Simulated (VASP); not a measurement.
Calculation: PBE GGA, VASP's PBE PAW potentials (set 64) (plane waves; VASP 6.6.1).

VASP input:

### KPOINTS
```
Automatic mesh
0
gamma
1 1 1
0 0 0
```

**POSCAR**
```
SnC62
1.0
  7.1465551589   0.0000000000   0.0000000000
  0.0000000000   7.1465551589   0.0000000000
  0.0000000000   0.0000000000   7.1465551589
C Sn
62 1
direct
  0.5000000000   0.0000000000   0.0000000000
  0.6235470000   0.1232800000   0.1319610000
  0.7487130000   0.2538110000   0.0036520000
  0.8723370000   0.3728490000   0.1229220000
  0.7450300000   0.0066260000   0.2557360000
  0.8758400000   0.1223870000   0.3804420000
  0.0000000000   0.0000000000   0.0000000000
  0.1250000000   0.1250000000   0.1250000000
  0.2500000000   0.2500000000   0.0000000000
  0.3687820000   0.3705120000   0.1309700000
  0.5061400000   0.5030010000   0.0032620000
  0.6244640000   0.6310460000   0.1236880000
  0.7500000000   0.7500000000   0.0000000000
  0.8750000000   0.8750000000   0.1250000000
  0.2500000000   0.0000000000   0.2500000000
  0.3789510000   0.1281640000   0.3697410000
  0.5058360000   0.2484260000   0.2471250000
  0.7516360000   0.4995490000   0.2465700000
  0.8797520000   0.6204950000   0.3711750000
  0.5022410000  -0.0002930000   0.4940210000
  0.6199390000   0.1195660000   0.6246890000
  0.7505650000   0.2564210000   0.5011750000
  0.8753740000   0.3809190000   0.6308770000
  0.7500000000   0.0000000000   0.7500000000
  0.8750000000   0.1250000000   0.8750000000
  0.0000000000   0.5000000000   0.0000000000
  0.1250000000   0.6250000000   0.1250000000
  0.2500000000   0.7500000000   0.0000000000
  0.3750000000   0.8750000000   0.1250000000
  0.0000000000   0.2500000000   0.2500000000
  0.1250000000   0.3750000000   0.3750000000
  0.2514350000   0.4989580000   0.2505400000
  0.3748140000   0.6249980000   0.3808520000
  0.4966760000   0.7436880000   0.2494770000
  0.6250000000   0.8750000000   0.3750000000
  0.0000000000   0.0000000000   0.5000000000
  0.1250000000   0.1250000000   0.6250000000
  0.2513030000   0.2483300000   0.5019450000
  0.3750340000   0.3692500000   0.6221570000
  0.6262380000   0.6182230000   0.6231780000
  0.7435820000   0.7447750000   0.4955040000
  0.8750000000   0.8750000000   0.6250000000
  0.2500000000   0.0000000000   0.7500000000
  0.3750000000   0.1250000000   0.8750000000
  0.4994130000   0.2556410000   0.7513310000
  0.6250000000   0.3750000000   0.8750000000
  0.7474470000   0.4988100000   0.7519370000
  0.8750000000   0.6250000000   0.8750000000
  0.0000000000   0.7500000000   0.2500000000
  0.1250000000   0.8750000000   0.3750000000
  0.0000000000   0.5000000000   0.5000000000
  0.1250000000   0.6250000000   0.6250000000
  0.2500000000   0.7500000000   0.5000000000
  0.3750000000   0.8750000000   0.6250000000
  0.0000000000   0.2500000000   0.7500000000
  0.1250000000   0.3750000000   0.8750000000
  0.2500000000   0.5000000000   0.7500000000
  0.3750000000   0.6250000000   0.8750000000
  0.5000000000   0.7500000000   0.7500000000
  0.6250000000   0.8750000000   0.8750000000
  0.0000000000   0.7500000000   0.7500000000
  0.1250000000   0.8750000000   0.8750000000
  0.5046000000   0.4954510000   0.5056700000
```

INCAR:
```
SYSTEM = SnC62
PREC = Normal
ENCUT = 400
EDIFF = 1E-5
NELM = 100
ALGO = Fast
LREAL = Auto
LASPH = .TRUE.
ISMEAR = 0
SIGMA = 0.05
GGA = PE
LMAXMIX = 4
LWAVE = .TRUE.
LCHARG = .FALSE.
NELMIN = 4
ISYM = 0
NELECT = 254.0
ISPIN = 2
NUPDOWN = 2
MAGMOM = 63*0.0317
LORBIT = 10
IBRION = 2
ISIF = 2
NSW = 70
EDIFFG = -0.03
```

POTCAR, in this order: C Sn (PBE.64 set). Program: vasp_gam.

The cell is charged, with a uniform compensating background. The supercell is sampled at Γ alone, which is coarse: total energies, pressure and levels can be off, energies of defects by several tenths of an eV.

Task: What does the run give for the energy per atom (σ→0)?

Result: 
The energy per atom (σ→0) is -8.361 eV/atom.

**OSZICAR**
```
...
RMM:   4    -0.526769517180E+03    0.92525E-06   -0.55050E-06   358   0.499E-03
  22 F= -.52676952E+03 E0= -.52675588E+03  d E =-.115621E-02  mag=     2.0000
       N       E                     dE             d eps       ncg     rms          rms(c)
DAV:   1    -0.526769799191E+03   -0.28109E-03   -0.53110E-02   688   0.650E-01    0.618E-02
RMM:   2    -0.526769833149E+03   -0.33958E-04   -0.93612E-04   640   0.832E-02    0.331E-02
RMM:   3    -0.526769851717E+03   -0.18568E-04   -0.16348E-04   650   0.322E-02    0.365E-02
RMM:   4    -0.526769844342E+03    0.73750E-05   -0.38736E-05   454   0.137E-02
  23 F= -.52676984E+03 E0= -.52675626E+03  d E =-.327162E-03  mag=     2.0000
```

The cell is a supercell with a defect, built from C (diamond): Sn_C-vac_C, charge -2. NUPDOWN holds the moment at 2 μB, so this is an excited triplet: the highest filled spin-up level (13.83 eV) lies above the lowest empty spin-down level (11.86 eV). The ground state at this charge is a closed-shell singlet.
